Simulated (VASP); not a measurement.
VASP runs on TiC (rock salt) share one base input (PBE GGA, plane waves, VASP's PBE PAW potentials (set 64)) and change the settings named in each case.

File POSCAR:
```
TiC
1
    0.0000000000     2.1650000000     2.1650000000
    2.1650000000     0.0000000000     2.1650000000
    2.1650000000     2.1650000000     0.0000000000
Ti C
1 1
Direct
  0.0000000000   0.0000000000   0.0000000000
  0.5000000000   0.5000000000   0.5000000000
```

### INCAR
```
# general
SYSTEM   =  TiC
PREC     =  Accurate
ENCUT    =  700
LREAL    =  .FALSE.
LASPH    =  .TRUE.

# electronic loop
EDIFF    =  1E-7
NELM     =  100
ALGO     =  Normal
LMAXMIX  =  4

# smearing
ISMEAR   =  1
SIGMA    =  0.1

# functional
GGA      =  PE

# ions
ISIF     =  2

# output
LWAVE    =  .FALSE.
LCHARG   =  .FALSE.
```

### KPOINTS
```
Automatic mesh
0
Gamma
12 12 12
0 0 0
```

POTCAR, in this order: Ti_sv C (PBE.64 set). Program: vasp_std.

```tsv
change	P (GPa)	electronic steps
base run	0.57	15
NBANDS = 9, NEDOS = 601	0.59	15
NBANDS = 10, NEDOS = 601	0.56	15
NBANDS = 12, NEDOS = 601	0.57	15
NBANDS = 16, NEDOS = 601	0.56	15
NBANDS = 24, NEDOS = 601	0.58	17
NBANDS = 40, NEDOS = 601	0.58	15
NBANDS = 72, NEDOS = 601	0.59	15
NBANDS = 136, NEDOS = 601	0.58	15
```

The compound is TiC in the rock salt structure. The cell was not relaxed at this level. The pressures show no trend with NBANDS: their differences in the second decimal are numerical scatter, not an effect of the added empty bands.
